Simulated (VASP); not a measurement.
Method: PBE GGA, VASP's PBE PAW potentials (set 64) (plane waves; VASP 6.6.1).

VASP ran on this input.

File POSCAR:
```
Na31Cl31
1
   11.3688618036     0.0000000000     0.0000000000
    0.0000000000    11.3688618036    -0.0000000000
   -0.0000000000    -0.0000000000    11.3688618036
Na Cl
31 31
Direct
  0.5000000000   0.0000000000   0.0000000000
  0.7500000000   0.2500000000   0.0000000000
  0.7500000000   0.0000000000   0.2500000000
  0.0000000000   0.0000000000   0.0000000000
  0.2500000000   0.2500000000   0.0000000000
  0.5000000000   0.5000000000   0.0000000000
  0.7500000000   0.7500000000   0.0000000000
  0.2500000000   0.0000000000   0.2500000000
  0.5000000000   0.2500000000   0.2500000000
  0.7500000000   0.5000000000   0.2500000000
  0.5000000000   0.0000000000   0.5000000000
  0.7500000000   0.2500000000   0.5000000000
  0.7500000000   0.0000000000   0.7500000000
  0.0000000000   0.5000000000   0.0000000000
  0.2500000000   0.7500000000   0.0000000000
  0.0000000000   0.2500000000   0.2500000000
  0.2500000000   0.5000000000   0.2500000000
  0.5000000000   0.7500000000   0.2500000000
  0.0000000000   0.0000000000   0.5000000000
  0.2500000000   0.2500000000   0.5000000000
  0.7500000000   0.7500000000   0.5000000000
  0.2500000000   0.0000000000   0.7500000000
  0.5000000000   0.2500000000   0.7500000000
  0.7500000000   0.5000000000   0.7500000000
  0.0000000000   0.7500000000   0.2500000000
  0.0000000000   0.5000000000   0.5000000000
  0.2500000000   0.7500000000   0.5000000000
  0.0000000000   0.2500000000   0.7500000000
  0.2500000000   0.5000000000   0.7500000000
  0.5000000000   0.7500000000   0.7500000000
  0.0000000000   0.7500000000   0.7500000000
  0.7500000000   0.2500000000   0.2500000000
  0.0000000000   0.5000000000   0.2500000000
  0.0000000000   0.2500000000   0.5000000000
  0.2500000000   0.2500000000   0.2500000000
  0.7500000000   0.7500000000   0.2500000000
  0.0000000000   0.0000000000   0.2500000000
  0.5034730000   0.2479190000   0.5038240000
  0.7543050000   0.4983450000   0.4971540000
  0.0000000000   0.7500000000   0.5000000000
  0.7500000000   0.2500000000   0.7500000000
  0.0000000000   0.5000000000   0.7500000000
  0.0000000000   0.2500000000   0.0000000000
  0.2500000000   0.7500000000   0.2500000000
  0.5000000000   0.0000000000   0.2500000000
  0.2505850000   0.5014550000   0.4987850000
  0.5013270000   0.7499660000   0.4964330000
  0.7500000000   0.0000000000   0.5000000000
  0.2500000000   0.2500000000   0.7500000000
  0.5018720000   0.4963770000   0.7532060000
  0.7500000000   0.7500000000   0.7500000000
  0.0000000000   0.0000000000   0.7500000000
  0.5000000000   0.2500000000   0.0000000000
  0.7500000000   0.5000000000   0.0000000000
  0.0000000000   0.7500000000   0.0000000000
  0.2500000000   0.0000000000   0.5000000000
  0.2500000000   0.7500000000   0.7500000000
  0.5000000000   0.0000000000   0.7500000000
  0.2500000000   0.5000000000   0.0000000000
  0.5000000000   0.7500000000   0.0000000000
  0.7500000000   0.0000000000   0.0000000000
  0.2500000000   0.0000000000   0.0000000000
```

### KPOINTS
```
K-points
0
gamma
1 1 1
```

INCAR:
```
# general
SYSTEM  = Na31Cl31
PREC    = Normal
ENCUT   = 400
LREAL   = Auto
LASPH   = .TRUE.
ISYM    = 0

# electronic loop
EDIFF   = 1E-5
NELM    = 100
NELMIN  = 4
ALGO    = Fast

# smearing
ISMEAR  = 0
SIGMA   = 0.05

# functional
GGA     = PE

# spin
ISPIN   = 2
MAGMOM  = 62*0.0323
NUPDOWN = 2

# ions
IBRION  = 2
NSW     = 60
ISIF    = 2
EDIFFG  = -0.03

# output
LWAVE   = .FALSE.
LCHARG  = .FALSE.
LORBIT  = 10
```

POTCAR, in this order: Na_pv Cl (PBE.64 set). Program: vasp_gam.

**Question.** What will the output report for the largest plane-wave count and the FFT grid (NGX, NGY, NGZ)?

**Answer.** 
```yaml
largest_plane_wave_count: 13373
FFT grid (NGX, NGY, NGZ): 56 × 56 × 56
```

The cell is a supercell with a defect, built from NaCl (rock salt): vac_Na-vac_Cl.
